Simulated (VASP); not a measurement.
Computed with PBE GGA, VASP's PBE PAW potentials (set 64) (plane waves; VASP).

VASP ran on this input.

**KPOINTS**
```
Automatic mesh
0
Gamma
11 11 6
0 0 0
```

File POSCAR:
```
Dy
1
    1.7893940000    -3.1207340000     0.0000000000
    1.7893940000     3.1207340000     0.0000000000
    0.0000000000     0.0000000000     5.5930390000
Dy
2
Direct
  0.3333330000   0.6666670000   0.2500000000
  0.6940780000   0.3607440000   0.7500000000
```

INCAR:
```
# general
SYSTEM  = Dy
PREC    = Accurate
ENCUT   = 400
LREAL   = F
LASPH   = T

# electronic loop
EDIFF   = 1E-6
NELM    = 100
ALGO    = Normal
LMAXMIX = 6

# smearing
ISMEAR  = 1
SIGMA   = 0.1

# functional
GGA     = PE

# ions
ISIF    = 2

# output
LWAVE   = F
LCHARG  = F
```

POTCAR, in this order: Dy_3 (PBE.64 set). Program: vasp_std.

The 4f electrons are frozen in the core of the lanthanide potential, so the 4f levels and their magnetism are missing.

Task: Estimate the energy per atom (σ→0), largest force, band gap (on the k-mesh).

Result: 
```json
{
  "energy per atom (σ→0)": "-4532 meV/atom",
  "band gap (on the k-mesh)": "none (metal, semimetal or under 0.01 eV)",
  "largest_force": "0.00252 Ha/bohr"
}
```

OSZICAR:
```
...
DAV:   5    -0.905327839139E+01   -0.39714E-02   -0.39581E-02  9435   0.101E+00    0.242E+01
DAV:   6    -0.905527767011E+01   -0.19993E-02   -0.22929E-02  9632   0.141E+00    0.145E+01
DAV:   7    -0.906405010445E+01   -0.87724E-02   -0.42508E-02  9483   0.195E+00    0.243E-01
DAV:   8    -0.906373944755E+01    0.31066E-03   -0.24005E-03  8004   0.408E-01    0.636E-02
DAV:   9    -0.906375183803E+01   -0.12390E-04   -0.21338E-04  7995   0.133E-01    0.317E-02
DAV:  10    -0.906374530099E+01    0.65370E-05   -0.32414E-05  8128   0.462E-02    0.368E-02
DAV:  11    -0.906374620254E+01   -0.90155E-06   -0.33021E-06  7094   0.155E-02
   1 F= -.90637462E+01 E0= -.90643322E+01  d E =0.175813E-02
```

The compound is Dy in the hcp structure. The cell was not relaxed at this level, atoms are displaced from their ideal sites.
